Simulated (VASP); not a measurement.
Calculation: LDA (Ceperley-Alder, Perdew-Zunger), VASP's LDA PAW potentials (set 64) (plane waves; VASP).

VASP input:

**KPOINTS**
```
K-points
0
Gamma
  3 3 6
0 0 0
```

INCAR:
```
# general
SYSTEM  = As2Ru
PREC    = Accurate
ENCUT   = 300   # plane-wave cut-off (eV)
LREAL   = F   # projection in real space or not
LASPH   = T   # aspherical one-centre terms

# electronic loop
EDIFF   = 1E-6   # SCF stop (eV)
NELM    = 100
ALGO    = Normal   # blocked Davidson
LMAXMIX = 4

# smearing
ISMEAR  = -1
SIGMA   = 0.01   # width (eV)

# ions
ISIF    = 2   # forces and stress, cell fixed

# output
LWAVE   = F
LCHARG  = F
```

**POSCAR**
```
As2Ru
1
    5.3268490000     0.0000000000     0.0000000000
    0.0000000000     6.0818310000     0.0000000000
    0.0000000000     0.0000000000     2.9411270000
As Ru
4 2
Direct
  0.3292200000   0.8663500000   0.5000000000
  0.6707800000   0.1336500000   0.5000000000
  0.8292200000   0.6336500000   0.0000000000
  0.1707800000   0.3663500000   0.0000000000
  0.5000000000   0.5000000000   0.5000000000
  0.0000000000   0.0000000000   0.0000000000
```

POTCAR, in this order: As Ru_pv (LDA.64 set). Program: vasp_std.

Output

File OSZICAR:
```
       N       E                     dE             d eps       ncg     rms          rms(c)
DAV:   1     0.264457377744E+03    0.26446E+03   -0.19344E+04  1088   0.105E+03
DAV:   2    -0.334888834476E+02   -0.29795E+03   -0.28972E+03  1100   0.318E+02
DAV:   3    -0.463889147473E+02   -0.12900E+02   -0.12671E+02  1064   0.622E+01
DAV:   4    -0.466550323223E+02   -0.26612E+00   -0.26515E+00  1092   0.809E+00
DAV:   5    -0.466606326811E+02   -0.56004E-02   -0.55969E-02  1068   0.116E+00    0.209E+01
DAV:   6    -0.459174538724E+02    0.74318E+00   -0.61150E+00  1064   0.183E+01    0.670E+00
DAV:   7    -0.456540256910E+02    0.26343E+00   -0.28491E+00  1080   0.121E+01    0.662E+00
DAV:   8    -0.454888606758E+02    0.16517E+00   -0.60180E-01  1052   0.605E+00    0.599E-01
DAV:   9    -0.454891707106E+02   -0.31003E-03   -0.40605E-02  1116   0.105E+00    0.315E-01
DAV:  10    -0.454883277584E+02    0.84295E-03   -0.64878E-03  1036   0.612E-01    0.103E-01
DAV:  11    -0.454882975811E+02    0.30177E-04   -0.57303E-04  1056   0.170E-01    0.293E-02
DAV:  12    -0.454882918482E+02    0.57329E-05   -0.54846E-05  1048   0.523E-02    0.748E-03
DAV:  13    -0.454882918911E+02   -0.42879E-07   -0.40131E-06   924   0.110E-02
   1 F= -.45488292E+02 E0= -.45488292E+02  d E =-.393231E-13
```

OUTCAR:
```
------------------------ aborting loop because EDIFF is reached ----------------------------------------
  FORCE on cell =-STRESS in cart. coord.  units (eV):
  Direction    XX          YY          ZZ          XY          YZ          ZX
  --------------------------------------------------------------------------------------
  Total        4.0290795      3.0745483      2.1922472     -0.0000000      0.0000000      0.0000000
  in kB       67.7482228     51.6979585     36.8622288     -0.0000000      0.0000000      0.0000000
  external PRESSURE =      52.1028034 kB  Pullay stress =       0.0000000 kB
  volume of cell :       95.28
      direct lattice vectors                 reciprocal lattice vectors
     5.326849000  0.000000000  0.000000000     0.187728242  0.000000000  0.000000000
     0.000000000  6.081831000  0.000000000     0.000000000  0.164424168  0.000000000
     0.000000000  0.000000000  2.941127000     0.000000000  0.000000000  0.340005719
 POSITION                                       TOTAL-FORCE (eV/Angst)
 -----------------------------------------------------------------------------------
      1.75371      5.26899      1.47056         0.073102     -0.199444      0.000000
      3.57314      0.81284      1.47056        -0.073102      0.199444     -0.000000
      4.41713      3.85375      0.00000         0.073102      0.199444      0.000000
      0.90972      2.22808      0.00000        -0.073102     -0.199444     -0.000000
      2.66342      3.04092      1.47056         0.000000      0.000000      0.000000
      0.00000      0.00000      0.00000         0.000000      0.000000      0.000000
 -----------------------------------------------------------------------------------
    total drift:                                0.000000      0.000000     -0.000000
  FREE ENERGIE OF THE ION-ELECTRON SYSTEM (eV)
  ---------------------------------------------------
  free  energy   TOTEN  =       -45.4882918911 eV

  energy  without entropy=      -45.4882918911  energy(sigma->0) =      -45.48829189
```
(Selected blocks of OUTCAR.)

At this cut-off the stress carries a Pulay error, which pulls relaxed volumes low.

The structure comes from a computed database's As2Ru entry (Pnnm), with its lattice vectors scaled by 0.98. The cell was not relaxed at this level, and its volume is 5.9 % below that of the database cell.
